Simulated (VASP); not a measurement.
# LaS (Pm-3m) in VASP: a series of runs, part 2 of 3

VASP 6.6.1. The steps go on from the part before.

### 4 Single point, PBEsol

This run uses another cell than the first one, of 15.68 Å³/atom, 0.720 times its volume.

INCAR

```
SYSTEM = LaS
PREC = Accurate
ENCUT = 520
EDIFF = 1E-6
ISMEAR = 0
SIGMA = 0.05
LREAL = .False.
LASPH = .True.
NELM = 80
ALGO = Normal
ISIF = 2
LWAVE = .False.
LCHARG = .False.
GGA = PS
NBANDS = 16
```

KPOINTS

```
Automatic mesh
0
Gamma
  14 14 14
  0 0 0
```

POSCAR

```
LaS
1.0
    3.1536290239      0.0000000000      0.0000000000
    0.0000000000      3.1536290239      0.0000000000
    0.0000000000      0.0000000000      3.1536290239
La S
1 1
Direct
    0.0000000000      0.0000000000      0.0000000000
    0.5000000000      0.5000000000      0.5000000000
```

Potentials or basis: VASP PAW PBE potentials, release 64 (La, S).

On the command line:

```bash
cat potpaw_PBE.64/La/POTCAR potpaw_PBE.64/S/POTCAR > POTCAR
mpirun -np 1 vasp_std > vasp.out
```

OUTCAR:

```text
SYSTEM = LaS
   PREC = Accurate
   ENCUT = 520
   EDIFF = 1E-6
   ISMEAR = 0
   LREAL = .False.
   LASPH = .True.
   NELM = 80
   ISIF = 2
   GGA = PS

 ion  position               nearest neighbor table
   1  0.000  0.000  0.000-   2 2.73   2 2.73   2 2.73   2 2.73   2 2.73   2 2.73   2 2.73   2 2.73

   2  0.500  0.500  0.500-   1 2.73   1 2.73   1 2.73   1 2.73   1 2.73   1 2.73   1 2.73   1 2.73

  LATTYP: Found a simple cubic cell.
 ALAT       =     3.1536290239

  Lattice vectors:

 A1 = (   3.1536290239,   0.0000000000,   0.0000000000)
 A2 = (   0.0000000000,   3.1536290239,   0.0000000000)
 A3 = (   0.0000000000,   0.0000000000,   3.1536290239)

Analysis of symmetry for initial positions (statically):
=====================================================================
 Subroutine PRICEL returns:
 Original cell was already a primitive cell.

 Routine SETGRP: Setting up the symmetry group for a
 simple cubic supercell.

 Subroutine GETGRP returns: Found 48 space group operations
 (whereof 48 operations were pure point group operations)
 out of a pool of 48 trial point group operations.

The static configuration has the point symmetry O_h .

Analysis of symmetry for dynamics (positions and initial velocities):
=====================================================================
 Subroutine PRICEL returns:
 Original cell was already a primitive cell.

 Routine SETGRP: Setting up the symmetry group for a
 simple cubic supercell.

 Subroutine GETGRP returns: Found 48 space group operations
 (whereof 48 operations were pure point group operations)
 out of a pool of 48 trial point group operations.

The dynamic configuration has the point symmetry O_h .

 Subroutine INISYM returns: Found 48 space group operations
 (whereof 48 operations are pure point group operations),
 and found     1 'primitive' translations

----------------------------------------------------------------------------------------

                                     Primitive cell

  volume of cell :      31.3640

  direct lattice vectors                    reciprocal lattice vectors
     3.153629024  0.000000000  0.000000000     0.317095001  0.000000000  0.000000000
     0.000000000  3.153629024  0.000000000     0.000000000  0.317095001  0.000000000
     0.000000000  0.000000000  3.153629024     0.000000000  0.000000000  0.317095001

  length of vectors
     3.153629024  3.153629024  3.153629024     0.317095001  0.317095001  0.317095001

  position of ions in fractional coordinates (direct lattice)
     0.000000000  0.000000000  0.000000000
     0.500000000  0.500000000  0.500000000

  ion indices of the primitive-cell ions
   primitive index   ion index
                 1           1
                 2           2

----------------------------------------------------------------------------------------

 KPOINTS: Automatic mesh

Automatic generation of k-mesh.
 Grid dimensions read from file:
 generate k-points for:   14   14   14

 Generating k-lattice:

  Cartesian coordinates                     Fractional coordinates (reciprocal lattice)
     0.022649643  0.000000000  0.000000000     0.071428571  0.000000000  0.000000000
     0.000000000  0.022649643  0.000000000     0.000000000  0.071428571  0.000000000
     0.000000000  0.000000000  0.022649643     0.000000000  0.000000000  0.071428571

  Length of vectors
     0.022649643  0.022649643  0.022649643

  Shift w.r.t. Gamma in fractional coordinates (k-lattice)
     0.000000000  0.000000000  0.000000000

 Subroutine IBZKPT returns following result:
 ===========================================

 Found    120 irreducible k-points:

 Following reciprocal coordinates:
            Coordinates               Weight
  0.000000  0.000000  0.000000      1.000000
  0.071429  0.000000  0.000000      6.000000
  0.142857  0.000000  0.000000      6.000000
  0.214286  0.000000  0.000000      6.000000
  0.285714  0.000000  0.000000      6.000000
  0.357143  0.000000  0.000000      6.000000
[... 16 lines left out ...]
  0.285714  0.214286  0.000000     24.000000
  0.357143  0.214286  0.000000     24.000000
 [... further k-points ...]
   k-points           NKPTS =    120   k-points in BZ     NKDIM =    120   number of bands    NBANDS=     16
   number of dos      NEDOS =    301   number of ions     NIONS =      2
   total plane-waves  NPLWV =  13824
   dimension x,y,z NGX =    24 NGY =   24 NGZ =   24
   dimension x,y,z NGXF=    48 NGYF=   48 NGZF=   48
   ions per type =               1   1
   NGX,Y,Z   is equivalent  to a cutoff of  12.65, 12.65, 12.65 a.u.
   NGXF,Y,Z  is equivalent  to a cutoff of  25.30, 25.30, 25.30 a.u.
 SYSTEM =  LaS
   PREC   = accura    normal or accurate (medium, high low for compatibility)
   ISTART =      0    job   : 0-new  1-cont  2-samecut
   ICHARG =      2    charge: 1-file 2-atom 10-const
   ISPIN  =      1    spin polarized calculation?
   LNONCOLLINEAR =      F non collinear calculations
   LSORBIT =      F    spin-orbit coupling
   LASPH  =      T    aspherical Exc in radial PAW
   ENCUT  =  520.0 eV  38.22 Ry    6.18 a.u.   5.86  5.86  5.86*2*pi/ulx,y,z
   NELM   =     80;   NELMIN=  2; NELMDL= -5     # of ELM steps
   EDIFF  = 0.1E-05   stopping-criterion for ELM
   LREAL  =      F    real-space projection
   EDIFFG = 0.1E-04   stopping-criterion for IOM
   NSW    =      0    number of steps for IOM
   IBRION =     -1    ionic relax: 0-MD 1-quasi-New 2-CG
   NFREE  =      0    steps in history (QN), initial steepest desc. (CG)
   ISIF   =      2    stress and relaxation
   ISYM   =      2    0-nonsym 1-usesym 2-fastsym
   POTIM  = 0.5000    time-step for ionic-motion
   TEBEG  =    0.0;   TEEND  =   0.0 temperature during run
   PSTRESS=    0.0 pullay stress
   NELECT =      17.0000    total number of electrons
   NUPDOWN=      -1.0000    fix difference up-down
   EMIN   =  10.00;   EMAX   =-10.00  energy-range for DOS
   EFERMI =   0.00;   METHOD = LEGACY
   ISMEAR =     0;   SIGMA  =   0.05  broadening in eV -4-tet -1-fermi 0-gaus
   EFERMI_NEDOS =   21; number of points for ismear=-14 and -15
   IALGO  =     38    algorithm
   IMIX   =      4    mixing-type and parameters
     AMIX     =   0.40;   BMIX     =  1.00
     AMIX_MAG =   1.60;   BMIX_MAG =  1.00
  volume/ion in A,a.u.               =      15.68       105.83
  Fermi-wavevector in a.u.,A,eV,Ry     =   1.334793  2.522393 24.241118  1.781672
  Thomas-Fermi vector in A             =   2.463547
   LORBIT       =      0    0 simple, 1 ext, 2 COOP (PROOUT), +10 PAW based schemes
   GGA     = PS    functional components
   LHFCALC =     F    Hartree Fock is set to
   AEXX    =    0.0000 exact exchange contribution
   IVDW    =     0    specifies the selected vdW correction
   LEPSILON=     F    determine dielectric tensor
   LRPA    =     F    only Hartree local field effects (RPA)
 non-spin polarized calculation
 Gauss-broadening in eV      SIGMA  =   0.05
  energy-cutoff  :      520.00
  volume of cell :       31.36
 maximum number of plane-waves:       876
 NGX is ok and might be reduce to    24
   NGX = 11   NGY = 11   NGZ = 11

 number of electron      17.0000004 magnetization

 Free energy of the ion-electron system (eV)
  ---------------------------------------------------
  ext. energy  EPLUGINS =         0.00000000
  ---------------------------------------------------
  free energy    TOTEN  =       -11.97805019 eV

  energy without entropy =      -11.97661711  energy(sigma->0) =      -11.97733365

 E-fermi :  15.0020     XC(G=0): -12.5978

 val. band max:       14.9833105686   @ k =   0.4286   0.1429   0.1429
 cond. band min:      15.0502066126   @ k =   0.5000   0.2143   0.0000
 fundamental gap:      0.0668960440
 Fermi energy:        15.0019751633

 k-point     1 :       0.0000    0.0000    0.0000
  band No.  band energies     occupation
      1     -18.0244      2.00000
      2      -0.5554      2.00000
      3      -0.5554      2.00000
      4      -0.5554      2.00000
      5      -0.0475      2.00000
      6      11.8097      2.00000
[... 8 lines left out ...]
     15      19.1214      0.00000
     16      19.1214      0.00000
[... 419 lines left out ...]
 k-point    24 :       0.3571    0.2143    0.0000
  band No.  band energies     occupation
      1     -17.4123      2.00000
      2      -4.0638      2.00000
      3      -1.7594      2.00000
      4       0.0757      2.00000
      5       2.6356      2.00000
      6       9.0441      2.00000
[... 8 lines left out ...]
     15      18.3350      0.00000
     16      18.7485      0.00000

 [... further k-points ...]

------------------------ aborting loop because EDIFF is reached ----------------------------------------

  FORCE on cell =-STRESS in cart. coord.  units (eV):
  Direction    XX          YY          ZZ          XY          YZ          ZX
  --------------------------------------------------------------------------------------
  -------------------------------------------------------------------------------------
  Total       11.2120509     11.2120509     11.2120509     -0.0000000     -0.0000000      0.0000000
  in kB      572.7483301    572.7483301    572.7483301     -0.0000000     -0.0000000      0.0000000
  external PRESSURE =     572.7483301 kB  Pullay stress =       0.0000000 kB

 VOLUME and BASIS-vectors are now :
 -----------------------------------------------------------------------------
  energy-cutoff  :      520.00
  volume of cell :       31.36
      direct lattice vectors                 reciprocal lattice vectors
     3.153629024  0.000000000  0.000000000     0.317095001  0.000000000  0.000000000
     0.000000000  3.153629024  0.000000000     0.000000000  0.317095001  0.000000000
     0.000000000  0.000000000  3.153629024     0.000000000  0.000000000  0.317095001

 POSITION                                       TOTAL-FORCE (eV/Angst)
 -----------------------------------------------------------------------------------
      0.00000      0.00000      0.00000         0.000000      0.000000      0.000000
      1.57681      1.57681      1.57681         0.000000      0.000000      0.000000
 -----------------------------------------------------------------------------------
    total drift:                               -0.000000      0.000000     -0.000000

  FREE ENERGIE OF THE ION-ELECTRON SYSTEM (eV)
  ---------------------------------------------------
  free  energy   TOTEN  =       -11.9780501937 eV

  energy  without entropy=      -11.9766171104  energy(sigma->0) =      -11.97733365
```

OSZICAR:

```text
N       E                     dE             d eps       ncg     rms          rms(c)
DAV:   1     0.118097383131E+03    0.11810E+03   -0.62406E+03  4232   0.156E+03
DAV:   2     0.333179339538E+00   -0.11776E+03   -0.10111E+03  4384   0.232E+02
DAV:   3    -0.115143198749E+02   -0.11847E+02   -0.11323E+02  5624   0.895E+01
DAV:   4    -0.120723065287E+02   -0.55799E+00   -0.55286E+00  6144   0.172E+01
DAV:   5    -0.120934918972E+02   -0.21185E-01   -0.21180E-01  5448   0.280E+00    0.102E+01
DAV:   6    -0.120151866455E+02    0.78305E-01   -0.63415E-02  6344   0.155E+00    0.620E+00
DAV:   7    -0.119779892359E+02    0.37197E-01   -0.25107E-02  5296   0.133E+00    0.359E-01
DAV:   8    -0.119778580938E+02    0.13114E-03   -0.18529E-03  5664   0.307E-01    0.102E-01
DAV:   9    -0.119779515011E+02   -0.93407E-04   -0.48608E-04  5496   0.159E-01    0.863E-02
DAV:  10    -0.119780040927E+02   -0.52592E-04   -0.12821E-04  6696   0.851E-02    0.376E-02
DAV:  11    -0.119780459388E+02   -0.41846E-04   -0.19246E-04  5016   0.933E-02    0.987E-03
DAV:  12    -0.119780493281E+02   -0.33893E-05   -0.24198E-05  7432   0.422E-02    0.126E-02
DAV:  13    -0.119780501937E+02   -0.86560E-06   -0.29309E-06  4536   0.120E-02
   1 F= -.11978050E+02 E0= -.11977334E+02  d E =-.143308E-02
```

Wall time 40 s (1 thread of AMD EPYC 7R13 (Zen 3), shared host); peak memory 0.17 GiB.

What came out:

| Property | Result |
| --- | --- |
| Free energy | -11.9781 eV |
| Pressure | 57.3 GPa |
| Band gap on the k mesh | none (metal or under the smearing width) |

Caveat: the pressure on the cell as given is tens of GPa; the PAW data sets were made with another functional, which shifts forces and pressure a little. The run has no spin-orbit coupling, so splittings on La are missing.

(Continued in part 3 of 3.)
